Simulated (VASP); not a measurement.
Energy against volume of SrSe (rock salt). Method: LDA (Ceperley-Alder, Perdew-Zunger), VASP's LDA PAW potentials (set 64) (plane waves; VASP 6.6.1). Run with 520 eV cut-off, 8×8×8 Γ-centred mesh, Gaussian smearing of 0.050 eV, potentials Sr_sv Se.

```
V (Å³/atom)  E (eV/atom)
-----------  -----------
27.105          -5.13249
27.970          -5.14631
28.835          -5.15061
29.700          -5.14681
```

Problem. Fit these four points and predict the energy of the run at 30.565 Å³/atom.

Solution. A cubic in V^(−2/3), the third-order Birch-Murnaghan form, passes through the four points with V0 = 28.84 Å³/atom and B0 = 50 GPa, and gives -5.1361 eV/atom there. The run gave -5.1361 eV/atom, +0.0 meV/atom from the fit; all five points give B0 = 50 GPa.

The compound is SrSe in the rock salt structure. It was relaxed first, which changed the volume by -5 %.
